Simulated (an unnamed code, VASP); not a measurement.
# Cross-check of MoS2 between VASP and the unnamed code, part 2 of 2

Wanted: the spread between two codes on one cell, functional and k mesh. The cell is taken from a series of runs on this material, whose earlier steps may have relaxed, scaled, displaced or heated it; both programs get it as it stands.

VASP 6.6.1 and the unnamed code.

So far. Step 2 (VASP: single point, PBEsol, pair 1): The run ends at a pressure of -0.05 GPa, with forces up to 0.84 eV/Å.

## (6) VASP: single point, PBEsol, pair 2

Level of this step: PBEsol, no spin polarisation; plane waves and PAW (Mo_sv, S) (VASP).

The same cell, functional, mesh and smearing now go to VASP, with its own data sets.

INCAR

```
SYSTEM = MoS2
PREC = Accurate
ENCUT = 400
EDIFF = 1E-06
NELM = 120
ISMEAR = 1
SIGMA = 0.2
LREAL = .FALSE.
ALGO = Normal
GGA = PS
NBANDS = 32
LASPH = .TRUE.
LORBIT = 11
LWAVE = .FALSE.
LCHARG = .FALSE.
ISIF = 2
LDIPOL = .TRUE.
IDIPOL = 3
DIPOL = 0.5 0.5 0.339
LVHAR = .TRUE.
GGA_COMPAT = .FALSE.
NELMDL = -8
KPAR = 2
```

POSCAR

```
MoS2
1.0
    3.1127453568      0.0000000000      0.0000000000
   -0.0000000001      5.3914331090      0.0000000000
    0.0000000000      0.0000000000     29.5040000000
Mo S
2 4
Direct
    0.5000000000      0.5148353965      0.3389912391
    0.0000000000      0.9851646035      0.3388829475
    0.0000000000      0.3329997457      0.3922688716
    0.5000000000      0.8336669210      0.3944470970
    0.5000000000      0.1670002543      0.2856053150
    0.0000000000      0.6663330790      0.2834270896
```

KPOINTS

```
Automatic mesh
0
Gamma
12 8 1
0 0 0
```

The projector-augmented-wave data sets are Mo_sv and S (PBE family, release 64).

Run with:

```sh
> mpirun -np 2 vasp_std
```

Numbers of over 12 decimals in the logs are rounded to 6 here.

Log:

```text
[banner, memory and clock lines left out]
running    2 mpi-ranks, on    1 nodes
[...]
[... a notice as in an earlier step ...]

 LDA part: xc-table for (Slater+PW92), standard interpolation
 POSCAR, INCAR and KPOINTS ok, starting setup
[...]
entering main loop
       N       E                     dE             d eps       ncg     rms          rms(c)
DAV:   1     0.380417078826E+03    0.38042E+03   -0.22844E+04  3096   0.101E+03
DAV:   2    -0.854470492985E+01   -0.38896E+03   -0.38198E+03  3176   0.259E+02
DAV:   3    -0.473101004612E+02   -0.38765E+02   -0.38367E+02  2768   0.785E+01
DAV:   4    -0.482338792780E+02   -0.92378E+00   -0.91591E+00  2856   0.133E+01
[...]
DAV:  26    -0.452666329689E+02   -0.37900E-05   -0.94940E-08  1600   0.768E-04    0.530E-04
DAV:  27    -0.452666353774E+02   -0.24085E-05   -0.65026E-08  1560   0.619E-04    0.190E-04
DAV:  28    -0.452666360421E+02   -0.66470E-06   -0.17935E-08  1440   0.345E-04
   1 F= -.45266636E+02 E0= -.45268638E+02  d E =0.600645E-02
```

OUTCAR, selected parts (step 6):

```text
  Total       -0.6012043      0.6023764     -0.3630497     -0.0000000      0.2389605     -0.0000000
  in kB       -1.9453776      1.9491704     -1.1747568     -0.0000000      0.7732287     -0.0000000
  external PRESSURE =      -0.3903213 kB  Pullay stress =       0.0000000 kB

 POSITION                                       TOTAL-FORCE (eV/Angst)
 -----------------------------------------------------------------------------------
      1.55637      2.77570     10.00160        -0.000000      1.002081     -0.018574
     -0.00000      5.31145      9.99840         0.000000     -1.002081      0.018574
     -0.00000      1.79535     11.57350        -0.000000      0.004020     -0.244595
      1.55637      4.49466     11.63777        -0.000000      0.067926      0.193040
      1.55637      0.90037      8.42650         0.000000     -0.004020      0.244595
     -0.00000      3.59249      8.36223         0.000000     -0.067926     -0.193040
 -----------------------------------------------------------------------------------
    total drift:                                0.000000     -0.000001      0.000063

  FREE ENERGIE OF THE ION-ELECTRON SYSTEM (eV)
  ---------------------------------------------------
  free  energy   TOTEN  =       -45.2666360421 eV

  energy  without entropy=      -45.2726424941  energy(sigma->0) =      -45.26863819

[... 2 parts as in an earlier step ...]

[... 1 further part left out ...]
[key lines of the parts left out:]
E-fermi :  -2.4646
```

The gap is under twice the smearing width, so the edge states are partly filled and the run can't tell a small gap from a semimetal. Methfessel-Paxton smearing is not meant for a cell with a gap.

## (7) Comparison

Forces (eV/Å; atoms numbered as in POSCAR):

| atom | unnamed code x, y, z | VASP x, y, z |
| --- | --- | --- |
| Mo1 | 0.000, 1.001, -0.021 | 0.000, 1.002, -0.019 |
| Mo2 | 0.000, -1.001, 0.021 | 0.000, -1.002, 0.019 |
| S3 | 0.000, 0.002, -0.252 | 0.000, 0.004, -0.245 |
| S4 | 0.000, 0.069, 0.189 | 0.000, 0.068, 0.193 |
| S5 | 0.000, -0.002, 0.252 | 0.000, -0.004, 0.245 |
| S6 | 0.000, -0.069, -0.189 | 0.000, -0.068, -0.193 |

The forces differ by 3.1 meV/Å r.m.s., which is 0.9 % of the r.m.s. force of 0.351 eV/Å (both taken over all components). Where the cell holds vacuum, a pressure given here is an average over it and none of the material.

## (8) VASP: single point, PBEsol, pair 3

With cell and atoms fixed, the geometry can't cause a difference; cores, projectors, grids and the points listed under the comparison can.

INCAR is that of step 6.

POSCAR

```
MoS2
1.0
    3.1127453568      0.0000000000      0.0000000000
   -0.0000000001      5.3914331090      0.0000000000
    0.0000000000      0.0000000000     29.5040000000
Mo S
2 4
Direct
    0.5000000000      0.5259619439      0.3390318485
    0.0000000000      0.9740380561      0.3388423381
    0.0000000000      0.3327495550      0.3914520370
    0.5000000000      0.8339171117      0.3952639316
    0.5000000000      0.1672504450      0.2864221496
    0.0000000000      0.6660828883      0.2826102550
```

KPOINTS is that of step 6.

Run with:

```sh
> mpirun -np 2 vasp_std
```

Log:

```text
[... set-up lines as in an earlier step ...]
 entering main loop
       N       E                     dE             d eps       ncg     rms          rms(c)
DAV:   1     0.378856323223E+03    0.37886E+03   -0.22870E+04  3128   0.101E+03
DAV:   2    -0.954815163894E+01   -0.38840E+03   -0.38171E+03  3208   0.259E+02
DAV:   3    -0.474435220600E+02   -0.37895E+02   -0.37564E+02  2768   0.782E+01
DAV:   4    -0.483234667035E+02   -0.87994E+00   -0.87507E+00  2880   0.130E+01
[...]
DAV:  27    -0.453883309428E+02   -0.17317E-05   -0.41245E-08  1520   0.594E-04    0.202E-04
DAV:  28    -0.453883321323E+02   -0.11895E-05   -0.24662E-08  1424   0.436E-04    0.913E-05
DAV:  29    -0.453883324580E+02   -0.32570E-06   -0.81164E-09  1320   0.271E-04
   1 F= -.45388332E+02 E0= -.45390026E+02  d E =0.508178E-02
```

Parts of OUTCAR (step 8):

```text
  Total       -0.7855100      1.8968179     -0.7121534     -0.0000000      0.6414323     -0.0000000
  in kB       -2.5417544      6.1377262     -2.3043870     -0.0000000      2.0755476     -0.0000000
  external PRESSURE =       0.4305283 kB  Pullay stress =       0.0000000 kB

 POSITION                                       TOTAL-FORCE (eV/Angst)
 -----------------------------------------------------------------------------------
      1.55637      2.83569     10.00280        -0.000000      0.485092     -0.187058
     -0.00000      5.25146      9.99720         0.000000     -0.485092      0.187058
     -0.00000      1.79400     11.54940        -0.000000      0.014946     -0.376528
      1.55637      4.49601     11.66187        -0.000000      0.177773      0.205194
      1.55637      0.90172      8.45060         0.000000     -0.014946      0.376528
     -0.00000      3.59114      8.33813         0.000000     -0.177773     -0.205194
 -----------------------------------------------------------------------------------
    total drift:                                0.000000      0.000000      0.000189

  FREE ENERGIE OF THE ION-ELECTRON SYSTEM (eV)
  ---------------------------------------------------
  free  energy   TOTEN  =       -45.3883324580 eV

  energy  without entropy=      -45.3934142361  energy(sigma->0) =      -45.39002638

[... 2 parts as in an earlier step ...]

[... 1 further part left out ...]
[key lines of the parts left out:]
E-fermi :  -2.7179
```

The run ends at a pressure of 0.04 GPa, with forces up to 0.52 eV/Å.

## (9) the unnamed code: single point, PBEsol, pair 3

The same cell, functional, mesh and smearing now go to the unnamed code, which takes its cutoff from its data sets.

The cell is taken from a series of runs on this material, whose earlier steps may have relaxed, scaled, displaced or heated it; both programs get it as it stands.

input.yaml

```yaml
crystal:
  lattice:
    - [3.1127453568, 0.0, 0.0]
    - [-1.0e-10, 5.391433109, 0.0]
    - [0.0, 0.0, 29.504]
  atoms:
    - { symbol: Mo, position: [0.5, 0.5259619439, 0.3390318485] }
    - { symbol: Mo, position: [0.0, -0.0259619439, 0.3388423381] }
    - { symbol: S, position: [0.0, 0.332749555, 0.391452037] }
    - { symbol: S, position: [0.5, 0.8339171117, 0.3952639316] }
    - { symbol: S, position: [0.5, 0.167250445, 0.2864221496] }
    - { symbol: S, position: [1.0, 0.6660828883, 0.282610255] }
  periodic: [true, true, false]
kpoints:
  mp_grid: { grid: [12, 8, 1] }
hamiltonian:
  xc: pbesol
  pseudopotentials: { kind: paw, paw: { folder: soft_1 }, xc_functional: pbe }
scf:
  occupations: { method: methfessel_paxton, width: 0.2 }
output:
  forces: true
  stress: true
  eigenvalues: true
```

Run with:

```sh
> dft run input.yaml --threads 4 --pin off --max-ram 16384MiB --backend cpu --events-out ev --progress --plain --runs-dir out
```

Log:

```text
[...]
Crystal: 6 atoms, lattice volume = 495.141 Å³
Basis set: ecut = 420 eV, 9683 PW (Γ), exchange–correlation on 48×80×400 points (8 copies of the dense FFT grid, shifted against one another)
Bands: 32, of which v1, the nominal top of the filled ones, is band 26 counted from 1 (25 counted from 0)
Symmetry: 4 space group operations
[...]
k-points: 35 of 96
[...]
k-point 0: bands = [... 22 lower, -6.5621, -6.3821, -5.9532, -5.7261, -5.1805, -5.1387, -3.4535, -3.2209, ... 2 higher]
  k-point 1: bands = [... 22 lower, -6.5931, -6.4320, -6.1693, -6.0761, -5.0853, -4.9787, -3.4915, -3.3642, ... 2 higher]
  k-point 2: bands = [... 22 lower, -6.9305, -6.6999, -6.5100, -6.3122, -5.0476, -4.8058, -3.6583, -3.5204, ... 2 higher]
  k-point 34: bands = [... 22 lower, -7.3844, -7.3844, -6.6512, -6.6512, -3.6451, -3.6451, -3.1014, -3.1014, ... 2 higher]
[key lines of the parts left out:]
SCF converged after 10 iterations
Free energy (F): -13338.894555 eV
Fermi energy:    -5.495713 eV
P = ½ c Tr σ = 0.6704 N/m
```

The job ended after 13 s (4 threads of Arm Neoverse V1, shared host; peak memory 1 GiB).

## (10) Differences

Forces (eV/Å; atoms numbered as in POSCAR):

| atom | unnamed code x, y, z | VASP x, y, z |
| --- | --- | --- |
| Mo1 | 0.000, 0.488, -0.190 | 0.000, 0.485, -0.187 |
| Mo2 | 0.000, -0.488, 0.190 | 0.000, -0.485, 0.187 |
| S3 | 0.000, 0.013, -0.384 | 0.000, 0.015, -0.377 |
| S4 | 0.000, 0.179, 0.201 | 0.000, 0.178, 0.205 |
| S5 | 0.000, -0.013, 0.384 | 0.000, -0.015, 0.377 |
| S6 | 0.000, -0.179, -0.201 | 0.000, -0.178, -0.205 |

The forces differ by 3.4 meV/Å r.m.s., which is 1.5 % of the r.m.s. force of 0.232 eV/Å (both taken over all components). Where the cell holds vacuum, a pressure given here is an average over it and none of the material.

## (11) Results

| Quantity | Value |
| --- | --- |
| r.m.s. force difference (single point, PBEsol, pair 1) | 1.1 % of the r.m.s. force |
| r.m.s. force difference (single point, PBEsol, pair 2) | 0.88 % of the r.m.s. force |
| r.m.s. force difference (single point, PBEsol, pair 3) | 1.5 % of the r.m.s. force |

What this shows: The r.m.s. force difference is 1.5 % of the r.m.s. force (single point, PBEsol, pair 3), within the 3 % picked in this series as the mark of a large difference. 5 further pairs of this series are not shown here. Such differences can come from data sets, numerical settings and the points named under the comparisons, not from the functional's error against experiment.

[Lines on the potential files, build, host, timing and source positions are cut from VASP's logs without a mark.]

[Logs are printed without paths, hosts, clocks, repeated set-up lines and the standing remarks that a program may print on its own settings, such as how far it seeks lower states.]

[Hosts, paths, dates, database ids (printed as entryN), source tags and the programs' standing remarks are cut or masked in the printed files.]

[VASP runs that did not converge can be left out without a line of their own.]
